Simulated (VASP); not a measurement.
Output of a VASP run:

### OUTCAR
```
 ion  position               nearest neighbor table
   1  0.000  0.000  0.000-   2 2.45   2 2.45   2 2.45   2 2.45   2 2.45   2 2.45
   2  0.500  0.500  0.500-   1 2.45   1 2.45   1 2.45   1 2.45   1 2.45   1 2.45
  LATTYP: Found a face centered cubic cell.
 ALAT       =     4.9037648286
 Subroutine PRICEL returns:
 Original cell was already a primitive cell.
 Subroutine GETGRP returns: Found 48 space group operations
The static configuration has the point symmetry O_h .
The dynamic configuration has the point symmetry O_h .
 Subroutine INISYM returns: Found 48 space group operations
 Subroutine IBZKPT returns following result:
 Found     47 irreducible k-points:

 Following reciprocal coordinates:
            Coordinates               Weight
  0.000000  0.000000  0.000000      1.000000
  0.100000  0.000000  0.000000      8.000000
  0.200000  0.000000  0.000000      8.000000
  0.300000  0.000000  0.000000      8.000000
  0.400000  0.000000  0.000000      8.000000
  0.500000  0.000000  0.000000      4.000000
  0.100000  0.100000  0.000000      6.000000
  0.200000  0.100000  0.000000     24.000000
  0.300000  0.100000  0.000000     24.000000
  0.400000  0.100000  0.000000     24.000000
  0.500000  0.100000  0.000000     24.000000
 -0.400000  0.100000  0.000000     24.000000
 -0.300000  0.100000  0.000000     24.000000
 -0.200000  0.100000  0.000000     24.000000
 -0.100000  0.100000  0.000000     12.000000
  0.200000  0.200000  0.000000      6.000000
  0.300000  0.200000  0.000000     24.000000
  0.400000  0.200000  0.000000     24.000000
  0.500000  0.200000  0.000000     24.000000
 -0.400000  0.200000  0.000000     24.000000
 -0.300000  0.200000  0.000000     24.000000
 -0.200000  0.200000  0.000000     12.000000
  0.300000  0.300000  0.000000      6.000000
  0.400000  0.300000  0.000000     24.000000
  0.500000  0.300000  0.000000     24.000000
 -0.400000  0.300000  0.000000     24.000000
 -0.300000  0.300000  0.000000     12.000000
  0.400000  0.400000  0.000000      6.000000
  0.500000  0.400000  0.000000     24.000000
 -0.400000  0.400000  0.000000     12.000000
  0.500000  0.500000  0.000000      3.000000
  0.300000  0.200000  0.100000     24.000000
  0.400000  0.200000  0.100000     48.000000
  0.500000  0.200000  0.100000     48.000000
 -0.400000  0.200000  0.100000     24.000000
  0.400000  0.300000  0.100000     24.000000
  0.500000  0.300000  0.100000     48.000000
 -0.400000  0.300000  0.100000     48.000000
 -0.300000  0.300000  0.100000     48.000000
 -0.200000  0.300000  0.100000     24.000000
   k-points           NKPTS =     47   k-points in BZ     NKDIM =     47   number of bands    NBANDS=     12
   number of dos      NEDOS =    601   number of ions     NIONS =      2
   total plane-waves  NPLWV =  21952
   dimension x,y,z NGX =    28 NGY =   28 NGZ =   28
   dimension x,y,z NGXF=    56 NGYF=   56 NGZF=   56
   ions per type =               1   1
   PREC   = accura    normal or accurate (medium, high low for compatibility)
   ISTART =      0    job   : 0-new  1-cont  2-samecut
   ICHARG =      2    charge: 1-file 2-atom 10-const
   ISPIN  =      1    spin polarized calculation?
   LNONCOLLINEAR =      F non collinear calculations
   LSORBIT =      F    spin-orbit coupling
   INIWAV =      1    electr: 0-lowe 1-rand  2-diag
   ENCUT  =  520.0 eV  38.22 Ry    6.18 a.u.   6.45  6.45  6.45*2*pi/ulx,y,z
   NELM   =    100;   NELMIN=  2; NELMDL= -5     # of ELM steps
   EDIFF  = 0.1E-06   stopping-criterion for ELM
   LREAL  =      F    real-space projection
   NLSPLINE    = F    spline interpolate recip. space projectors
   LMAXMIX     =    4 max onsite mixed and CHGCAR
   VOSKOWN=      0    Vosko Wilk Nusair interpolation
   EDIFFG = 0.1E-05   stopping-criterion for IOM
   NSW    =      0    number of steps for IOM
   NBLOCK =      1;   KBLOCK =      1    inner block; outer block
   IBRION =     -1    ionic relax: 0-MD 1-quasi-New 2-CG
...
```

**OSZICAR**
```
       N       E                     dE             d eps       ncg     rms          rms(c)
DAV:   1     0.560555779546E+02    0.56056E+02   -0.87248E+03  1128   0.134E+03
DAV:   2    -0.187630564663E+02   -0.74819E+02   -0.68893E+02  1496   0.251E+02
DAV:   3    -0.220631129155E+02   -0.33001E+01   -0.32754E+01  1484   0.472E+01
DAV:   4    -0.221601894952E+02   -0.97077E-01   -0.97032E-01  1408   0.768E+00
DAV:   5    -0.221623547977E+02   -0.21653E-02   -0.21652E-02  1512   0.972E-01    0.305E+01
DAV:   6    -0.185196314796E+02    0.36427E+01   -0.18788E+01  1336   0.313E+01    0.319E+01
DAV:   7    -0.183522874957E+02    0.16734E+00   -0.14518E+00  1428   0.904E+00    0.238E+01
DAV:   8    -0.183424086806E+02    0.98788E-02   -0.32781E-01  1328   0.520E+00    0.865E+00
DAV:   9    -0.183265007848E+02    0.15908E-01   -0.67821E-02  1464   0.201E+00    0.704E-01
DAV:  10    -0.183265915608E+02   -0.90776E-04   -0.84472E-04  1348   0.299E-01    0.606E-01
DAV:  11    -0.183267472348E+02   -0.15567E-03   -0.95139E-04  1324   0.327E-01    0.794E-02
DAV:  12    -0.183267417217E+02    0.55131E-05   -0.86882E-05  1348   0.909E-02    0.137E-01
DAV:  13    -0.183267413214E+02    0.40027E-06   -0.46963E-06  1524   0.209E-02    0.362E-02
DAV:  14    -0.183267408507E+02    0.47069E-06   -0.99273E-07  1368   0.927E-03    0.160E-02
DAV:  15    -0.183267405570E+02    0.29368E-06   -0.52186E-07  1348   0.734E-03    0.595E-04
DAV:  16    -0.183267405624E+02   -0.53560E-08   -0.88094E-09   624   0.109E-03
   1 F= -.18326741E+02 E0= -.18326741E+02  d E =0.000000E+00
```

File OUTCAR:
```
------------------------ aborting loop because EDIFF is reached ----------------------------------------
  FORCE on cell =-STRESS in cart. coord.  units (eV):
  Direction    XX          YY          ZZ          XY          YZ          ZX
  --------------------------------------------------------------------------------------
  Total       -0.0091553     -0.0091553     -0.0091553     -0.0000000      0.0000000      0.0000000
  in kB       -0.4975715     -0.4975715     -0.4975715     -0.0000000      0.0000000      0.0000000
  external PRESSURE =      -0.4975715 kB  Pullay stress =       0.0000000 kB
  volume of cell :       29.48
      direct lattice vectors                 reciprocal lattice vectors
     0.000000000  2.451882414  2.451882414    -0.203924951  0.203924951  0.203924951
     2.451882414  0.000000000  2.451882414     0.203924951 -0.203924951  0.203924951
     2.451882414  2.451882414  0.000000000     0.203924951  0.203924951 -0.203924951
 POSITION                                       TOTAL-FORCE (eV/Angst)
 -----------------------------------------------------------------------------------
      0.00000      0.00000      0.00000         0.000000      0.000000      0.000000
      2.45188      2.45188      2.45188        -0.000000     -0.000000     -0.000000
 -----------------------------------------------------------------------------------
    total drift:                                0.000000      0.000000      0.000000
  FREE ENERGIE OF THE ION-ELECTRON SYSTEM (eV)
  ---------------------------------------------------
  free  energy   TOTEN  =       -18.3267405624 eV

  energy  without entropy=      -18.3267405624  energy(sigma->0) =      -18.32674056

 total charge

# of ion       s       p       d       f       tot
--------------------------------------------------
    1        2.192   6.528   1.052   0.091   9.864
    2        1.242   2.415   0.000   0.000   3.656
--------------------------------------------------
tot          3.434   8.943   1.052   0.091  13.520
```
(Selected blocks of OUTCAR.)

File POSCAR:
```
YN
1
    0.0000000000     2.4518824143     2.4518824143
    2.4518824143    -0.0000000000     2.4518824143
    2.4518824143     2.4518824143     0.0000000000
Y N
1 1
Direct
  0.0000000000   0.0000000000   0.0000000000
  0.5000000000   0.5000000000   0.5000000000
```

Task: Write an INCAR and KPOINTS that could have produced this output.

Result: Several could match; the one computed here: the input of the run itself, PW91 GGA, plane waves, VASP's PBE PAW potentials (set 64).

### KPOINTS
```
Automatic mesh
0
G
 10 10 10
0 0 0
```

INCAR:
```
SYSTEM = YN
PREC = Accurate
ENCUT = 520
EDIFF = 1E-7
NELM = 100
ALGO = Normal
LREAL = .FALSE.
LASPH = .TRUE.
ISMEAR = -5
GGA = 91
LMAXMIX = 4
LWAVE = .FALSE.
LCHARG = .TRUE.
LORBIT = 11
NEDOS = 601
ISIF = 2
```

POTCAR, in this order: Y_sv N (PBE.64 set). Program: vasp_std.

The compound is YN in the rock salt structure. It was relaxed first.
